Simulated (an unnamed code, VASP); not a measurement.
# Si26MoC27 (Mo_Si) in two plane-wave programs, part 2 of 2

Aim: how closely do two programs agree when they are given the same cell, functional and k mesh? Of the first pair: The structure shown is the start of the unnamed-code relaxation below; VASP solves that cell, so the two are compared at the walk's first step.

VASP 6.6.1 and the unnamed code.

So far: The starting structure; the unnamed code: relaxation, r2SCAN.

## 3. VASP: single point, r2SCAN, start cell, pair 1

Level of this step: r2SCAN; plane waves and PAW (Si, C, Mo_sv) (VASP).

The same cell, functional and mesh now go to VASP, with its own data sets.

Lines of VASP's logs that name or quote its potential files are left out.

Contents of INCAR:

```
SYSTEM = Si26MoC27
PREC = Accurate
ENCUT = 580
EDIFF = 1E-06
NELM = 120
ISMEAR = 0
SIGMA = 0.01
LREAL = Auto
ALGO = Normal
METAGGA = R2SCAN
LASPH = .TRUE.
NBANDS = 152
LORBIT = 11
LWAVE = .FALSE.
LCHARG = .FALSE.
ISIF = 2
ISYM = 0
GGA_COMPAT = .FALSE.
LMIXTAU = .TRUE.
KPAR = 4
```

Contents of POSCAR:

```
Si26MoC27
1.0
    0.0000000000      6.5348887282      6.5348887282
    6.5348887282      0.0000000000      6.5348887282
    6.5348887282      6.5348887282      0.0000000000
Si C Mo
26 27 1
Direct
    0.0003021475      0.0029257575      0.9936594942
    0.0043468223      0.9938533001      0.3338831143
    0.9958042897      0.0053132504      0.6636499381
    0.9960649674      0.3391618576      0.0009626790
    0.9968675060      0.3381014722      0.3290043013
    0.9971590947      0.3288209011      0.6715829729
    0.9988846023      0.6681650112      0.9945654775
    0.9942588923      0.6692589089      0.3322710746
    0.9958413217      0.6636294328      0.6720156506
    0.3272015927      0.0021192404      0.0040559222
    0.3325405512      0.9949865252      0.3334149349
    0.3332358194      0.0038779543      0.6605133124
    0.3365636496      0.3283491256      0.0041728331
    0.3333273282      0.3387318579      0.3333626769
    0.3344587935      0.3300884054      0.6724432783
    0.3393740264      0.6650173677      0.0000052794
    0.3389969733      0.6661359789      0.3282163766
    0.6635753385      0.9998945659      0.9969151732
    0.6630287340      0.0020947564      0.3385618473
    0.6640797082      0.0054091204      0.6683057940
    0.6704932834      0.3321436814      0.9942652428
    0.6708789059      0.3277094820      0.3320172830
    0.6680288191      0.3381673494      0.6609113299
    0.6652950311      0.6715531331      0.9945953173
    0.6678394509      0.6700806520      0.3352227698
    0.6700464510      0.6695162201      0.6666822009
    0.0796995973      0.0844015901      0.0891384726
    0.0779059937      0.0833732635      0.4220595200
    0.0785317886      0.0870503728      0.7537888868
    0.0874467070      0.4104863314      0.0835641619
    0.0785157210      0.4225428488      0.4157887935
    0.0885635585      0.4187243446      0.7468004740
    0.0770682595      0.7536865132      0.0857124770
    0.0871308638      0.7500013702      0.4104716410
    0.0820747716      0.7561818886      0.7457186653
    0.4191005561      0.0879565856      0.0780242053
    0.4101549562      0.0845970028      0.4186698678
    0.4231267914      0.0825283371      0.7468816537
    0.4121135970      0.4146274883      0.0890710652
    0.4174707655      0.4222310608      0.4153063828
    0.4192499083      0.4215578282      0.7461910528
    0.4206845157      0.7442471788      0.0822261132
    0.4187636720      0.7519229790      0.4192591663
    0.4185782825      0.7471226677      0.7456796439
    0.7444637854      0.0834982848      0.0886111492
    0.7536328015      0.0780352231      0.4203178683
    0.7507608322      0.0769605300      0.7537012036
    0.7467553317      0.4215568336      0.0858830232
    0.7521336176      0.4203997366      0.4103536589
    0.7515207533      0.4168143657      0.7544009860
    0.7446201003      0.7498697688      0.0887717487
    0.7556378854      0.7512818816      0.4139722362
    0.7565543509      0.7480688200      0.7469248067
    0.3377196754      0.6616485268      0.6696206595
```

Contents of KPOINTS:

```
Points of the shifted mesh
8
Reciprocal
 0.2500000000  0.2500000000  0.2500000000 1
 0.2500000000  0.2500000000  0.7500000000 1
 0.2500000000  0.7500000000  0.2500000000 1
 0.2500000000  0.7500000000  0.7500000000 1
 0.7500000000  0.2500000000  0.2500000000 1
 0.7500000000  0.2500000000  0.7500000000 1
 0.7500000000  0.7500000000  0.2500000000 1
 0.7500000000  0.7500000000  0.7500000000 1
```

Potentials, in the order of the species: Si, C and Mo_sv (PBE family, release 64).

Run with:

```sh
> mpirun -np 8 vasp_std
```

Numbers of over 12 decimals in the logs are rounded to 6 here.

Output:

```text
[banner, memory and clock lines left out]
running    8 mpi-ranks, on    1 nodes
[...]
|                                                                             |
|           W    W    AA    RRRRR   N    N  II  N    N   GGGG   !!!           |
|           W    W   A  A   R    R  NN   N  II  NN   N  G    G  !!!           |
|           W    W  A    A  R    R  N N  N  II  N N  N  G       !!!           |
|           W WW W  AAAAAA  RRRRR   N  N N  II  N  N N  G  GGG   !            |
|           WW  WW  A    A  R   R   N   NN  II  N   NN  G    G                |
|           W    W  A    A  R    R  N    N  II  N    N   GGGG   !!!           |
|                                                                             |
|     For optimal performance we recommend to set                             |
|       NCORE = 2 up to number-of-cores-per-socket                            |
|     NCORE specifies how many cores store one orbital (NPAR=cpu/NCORE).      |
|     This setting can greatly improve the performance of VASP for DFT.       |
[...]
|               ----> ADVICE to this user running VASP <----                  |
|                                                                             |
|     You enforced a specific xc type in the INCAR file but a different       |
|     [... a line on the potential file left out ...]
|     I HOPE YOU KNOW WHAT YOU ARE DOING!                                     |
|                                                                             |

 LDA part: xc-table for (None), standard interpolation
 POSCAR, INCAR and KPOINTS ok, starting setup
[...]
entering main loop
       N       E                     dE             d eps       ncg     rms          rms(c)
DAV:   1     0.744015845485E+03    0.74402E+03   -0.11691E+05  2504   0.153E+03
DAV:   2    -0.532073641039E+03   -0.12761E+04   -0.12060E+04  2992   0.270E+02
DAV:   3    -0.618137683797E+03   -0.86064E+02   -0.84997E+02  2960   0.659E+01
DAV:   4    -0.620082150112E+03   -0.19445E+01   -0.19351E+01  2920   0.107E+01
[...]
DAV:  18    -0.531614023070E+03   -0.58456E-05   -0.23627E-05  2872   0.119E-02    0.611E-03
DAV:  19    -0.531614028636E+03   -0.55661E-05   -0.63871E-06  2656   0.773E-03    0.306E-03
DAV:  20    -0.531614029540E+03   -0.90355E-06   -0.23571E-06  1600   0.374E-03
   1 F= -.53161403E+03 E0= -.53161226E+03  d E =-.353849E-02
```

Parts of OUTCAR (step 3):

```text
  Total       15.3572934     15.2709318     15.1132137     -2.0211116     -2.6735067     -2.3397074
  in kB       44.0839679     43.8360620     43.3833234     -5.8017138     -7.6744501     -6.7162606
  external PRESSURE =      43.7677844 kB  Pullay stress =       0.0000000 kB

 POSITION                                       TOTAL-FORCE (eV/Angst)
 -----------------------------------------------------------------------------------
      6.51257      6.49543      0.02109         1.518601      1.169665     -1.361782
      8.67661      2.21030      6.52313         0.814359     -0.125802     -0.124909
      4.37160     10.84435      6.54219         0.071007      0.812220     -0.143405
      2.22268      6.51546      8.72556        -0.826766      0.292848     -0.330543
      4.35946      8.66442      8.72387        -0.097368      1.289405      0.112592
      6.53753     10.90504      8.66513         0.216956     -0.535168      1.973021
     10.86576     13.02697     10.89398         0.865884      1.018008     -0.300968
      6.54489      8.66873     10.87090        -0.468778      1.113901      1.263903
      8.72829     10.89926     10.84446        -1.190550     -0.145602      2.221930
      0.04035      2.16473      2.15208        -0.754308      0.145477      0.331115
      8.68096      4.35194      8.67524         1.228420     -0.714033      0.873230
      4.34172      6.49404      2.20300         0.743720      0.521405     -0.455952
      2.17299      2.22668      4.34513         0.822382     -0.830176      0.258671
      4.39206      4.35674      4.39183         0.206315     -0.154967     -1.020835
[...]
-----------------------------------------------------------------------------------
    total drift:                                0.010638     -0.009847      0.001735

  FREE ENERGIE OF THE ION-ELECTRON SYSTEM (eV)
  ---------------------------------------------------
  free  energy   TOTEN  =      -531.6140295396 eV

  energy  without entropy=     -531.6104910495  energy(sigma->0) =     -531.61226029

[... 1 further part left out ...]
```

The run ends at a pressure of 4.38 GPa, with forces up to 6.1 eV/Å.

## 4. Differences

Known differences besides the potentials themselves: VASP keeps PBE cores, the unnamed code makes them for the functional; fixed occupations in the unnamed code, narrow Gaussian smearing in VASP; the cutoff is 500 eV in the unnamed code and 580 eV in VASP (PREC = Accurate, projectors in real space). Total energies have different zeros and are not compared.

Forces on 7 of the 54 atoms, those with the largest forces and the largest differences (eV/Å; atoms numbered as in POSCAR):

| atom | unnamed code x, y, z | VASP x, y, z |
| --- | --- | --- |
| Si1 | 1.538, 1.182, -1.355 | 1.519, 1.170, -1.362 |
| Si9 | -1.239, -0.146, 2.240 | -1.191, -0.146, 2.222 |
| C35 | 1.090, -1.693, -2.041 | 1.067, -1.743, -2.076 |
| C41 | -3.307, 3.204, -3.773 | -3.291, 3.362, -3.893 |
| C43 | -2.775, -2.532, 1.328 | -2.805, -2.620, 1.321 |
| C44 | 3.418, 2.919, 3.254 | 3.587, 3.097, 3.333 |
| Mo54 | 1.573, -1.919, -0.103 | 1.475, -2.064, -0.066 |

The forces differ by 33 meV/Å r.m.s., which is 3.0 % of the r.m.s. force of 1.129 eV/Å (both taken over all components).

## 5. The unnamed code: relaxation, r2SCAN

This run makes the geometry at which the two programs are then compared.

The structure compared here is the end of the unnamed-code relaxation.

This is the run of step 2 again, met here at its other cell.

## 6. VASP: single point, r2SCAN, relaxed atoms in a fixed cell, pair 2

The same cell, functional and mesh now go to VASP, with its own data sets.

INCAR is that of step 3.

Contents of POSCAR:

```
Si26MoC27
1.0
    0.0000000000      6.5348887300      6.5348887300
    6.5348887300      0.0000000000      6.5348887300
    6.5348887300      6.5348887300      0.0000000000
Si C Mo
26 27 1
Direct
    0.9997577084      0.0007366988      0.9995529474
    0.9996709136      0.0005156170      0.3328818521
    0.9987061415      0.0022322399      0.6650127123
    0.9997252817      0.3339167271      0.9993970560
    0.9996392732      0.3337622131      0.3328540422
    0.9993734793      0.3340460702      0.6661190296
    0.9983386521      0.6663118888      0.0017625835
    0.9996339302      0.6672848087      0.3328674799
    0.9993833550      0.6672584164      0.6655883148
    0.3331096319      0.0008385375      0.0000651097
    0.3318128946      0.0022599566      0.3318731724
    0.3322916239      0.0062405444      0.6654828743
    0.3321849382      0.3317332711      0.0022749576
    0.3329018822      0.3340549501      0.3325798748
    0.3323407315      0.3325307675      0.6655409048
    0.3325489092      0.6669866480      0.0048930334
    0.3323294980      0.6672860930      0.3325983729
    0.6667618900      0.0006517447      0.9999763466
    0.6663426338      0.0007324544      0.3329751128
    0.6668665455      0.0008220859      0.6663283554
    0.6664180155      0.3339786497      0.9996393958
    0.6661798634      0.3339104833      0.3329500025
    0.6690873281      0.3316887725      0.6654173804
    0.6669453005      0.6670827650      0.0001803637
    0.6685296910      0.6663047539      0.3315901342
    0.6716700672      0.6669705269      0.6657949451
    0.0833618355      0.0838854742      0.0828089440
    0.0827164681      0.0843077636      0.4159128812
    0.0828947595      0.0842132816      0.7493711496
    0.0829694222      0.4167736425      0.0833562897
    0.0829127895      0.4173117665      0.4161296450
    0.0826877566      0.4172995348      0.7494459107
    0.0832878587      0.7505312061      0.0830505460
    0.0828145762      0.7507710141      0.4160572145
    0.0715278356      0.7541415348      0.7527511886
    0.4173124382      0.0835543495      0.0831745145
    0.4161634866      0.0842133483      0.4160942644
    0.4168463172      0.0844916872      0.7500171510
    0.4162993629      0.4175994437      0.0825767302
    0.4162261467      0.4173141734      0.4158901585
    0.4199743742      0.4028910643      0.7531372897
    0.4170727363      0.7508812412      0.0840198752
    0.4194803803      0.7541872518      0.4047329763
    0.4232843418      0.7588433661      0.7565112578
    0.7498718940      0.0840787082      0.0830909788
    0.7496009987      0.0838776124      0.4165788644
    0.7500175767      0.0835011223      0.7505251377
    0.7497130544      0.4173967714      0.0829412989
    0.7501417146      0.4167619509      0.4162003935
    0.7493642361      0.4175883053      0.7495264137
    0.7498690911      0.7510842168      0.0831404527
    0.7498220227      0.7505242197      0.4165289830
    0.7508034958      0.7508403595      0.7503366722
    0.3388860233      0.6674769921      0.6720625562
```

KPOINTS is that of step 3.

Run with:

```sh
> mpirun -np 8 vasp_std
```

Output:

```text
[banner, memory and clock lines left out]
running    8 mpi-ranks, on    1 nodes
[...]
[... a notice as in an earlier step ...]

 [... a notice as in an earlier step ...]

 LDA part: xc-table for (None), standard interpolation
 POSCAR, INCAR and KPOINTS ok, starting setup
[...]
entering main loop
       N       E                     dE             d eps       ncg     rms          rms(c)
DAV:   1     0.736974149830E+03    0.73697E+03   -0.11686E+05  2504   0.153E+03
DAV:   2    -0.535570750069E+03   -0.12725E+04   -0.12030E+04  2976   0.270E+02
DAV:   3    -0.621841369809E+03   -0.86271E+02   -0.85196E+02  2976   0.657E+01
DAV:   4    -0.623804237853E+03   -0.19629E+01   -0.19534E+01  2912   0.107E+01
[...]
DAV:  18    -0.534516408132E+03   -0.14739E-04   -0.31830E-05  2624   0.183E-02    0.693E-03
DAV:  19    -0.534516420067E+03   -0.11935E-04   -0.88525E-06  2728   0.935E-03    0.478E-03
DAV:  20    -0.534516419635E+03    0.43224E-06   -0.73503E-07  1480   0.274E-03
   1 F= -.53451642E+03 E0= -.53451501E+03  d E =-.282076E-02
```

OUTCAR, selected parts (step 6):

```text
  Total        8.7730898      8.0118329      8.7604011     -0.1569671     -0.1408107     -0.0545360
  in kB       25.1836439     22.9984136     25.1472202     -0.4505829     -0.4042049     -0.1565487
  external PRESSURE =      24.4430926 kB  Pullay stress =       0.0000000 kB

 POSITION                                       TOTAL-FORCE (eV/Angst)
 -----------------------------------------------------------------------------------
      6.53678     13.06527      6.53812        -0.017683     -0.001420     -0.002896
      2.17872      8.70808      6.53611        -0.001235     -0.001103     -0.000060
      4.36037     10.87222      6.54102         0.032414      0.019984     -0.035138
      8.71306     13.06404      8.71520        -0.001862      0.003134      0.004397
      4.35626      8.70770      8.71363         0.006544     -0.008510      0.005747
      6.53597     10.88381      8.71375         0.003729      0.001369     -0.006522
      4.36579      6.53555     10.87831         0.003784      0.002412      0.026045
      6.53588      8.70775     10.89313         0.002596     -0.011486      0.003440
      8.71001     10.88040     10.89132         0.052285     -0.013831     -0.015347
      0.00591      2.17726      2.18231        -0.008544      0.007045      0.000965
      2.18352      4.33711      2.18313        -0.034143      0.019755      0.028462
      4.38964      6.52035      2.21227        -0.025206      0.046218     -0.023730
      2.18271      2.18566      4.33863        -0.019638     -0.036298      0.004493
      4.35638      4.34885      4.35849        -0.004950      0.002081      0.001049
[...]
-----------------------------------------------------------------------------------
    total drift:                               -0.017181     -0.014672      0.010509

  FREE ENERGIE OF THE ION-ELECTRON SYSTEM (eV)
  ---------------------------------------------------
  free  energy   TOTEN  =      -534.5164196346 eV

  energy  without entropy=     -534.5135988782  energy(sigma->0) =     -534.51500926

[... 1 further part left out ...]
```

The run ends at a pressure of 2.44 GPa, with forces up to 0.19 eV/Å.

## 7. Differences

Forces on 7 of the 54 atoms, those with the largest forces and the largest differences (eV/Å; atoms numbered as in POSCAR):

| atom | unnamed code x, y, z | VASP x, y, z |
| --- | --- | --- |
| Si16 | 0.000, 0.001, 0.000 | -0.004, -0.039, 0.060 |
| Si26 | -0.001, 0.001, 0.000 | 0.059, -0.040, -0.004 |
| C35 | 0.000, -0.001, 0.001 | -0.041, -0.073, -0.010 |
| C41 | 0.002, 0.000, -0.002 | 0.021, 0.180, 0.012 |
| C43 | -0.002, 0.001, 0.001 | -0.013, -0.070, -0.040 |
| C44 | -0.001, -0.001, -0.001 | 0.078, 0.161, 0.077 |
| Mo54 | 0.001, 0.002, 0.000 | -0.083, -0.155, -0.081 |

The forces differ by 31 meV/Å r.m.s., where the r.m.s. force is 0.001 eV/Å in the unnamed code and 0.031 eV/Å in VASP: the atoms lie near their places of rest in the unnamed code, so a percentage would say little (all taken over all components).

## 8. Summary of results

```
r.m.s. force difference (single point, r2SCAN, start cell, pair 1)                    : 3.0 % of the r.m.s. force
r.m.s. force difference (single point, r2SCAN, relaxed atoms in a fixed cell, pair 2) : 31 meV/Å
```

What this shows: The r.m.s. force difference is 31 meV/Å (single point, r2SCAN, relaxed atoms in a fixed cell, pair 2), beyond the 12 meV/Å picked in this series as the mark of a large difference. What causes the difference of the single point, r2SCAN, relaxed atoms in a fixed cell, pair 2 pair stays open here. Such differences can come from data sets, numerical settings and the points named under the comparisons, not from the functional's error against experiment.

[Lines on the potential files, build, host, timing and source positions are cut from VASP's logs without a mark.]

[Logs are printed without paths, hosts, clocks, repeated set-up lines and the standing remarks that a program may print on its own settings, such as how far it seeks lower states.]

[Hosts, paths, dates, database ids (printed as entryN), source tags and the programs' standing remarks are cut or masked in the printed files.]

[VASP runs that did not converge can be left out without a line of their own.]
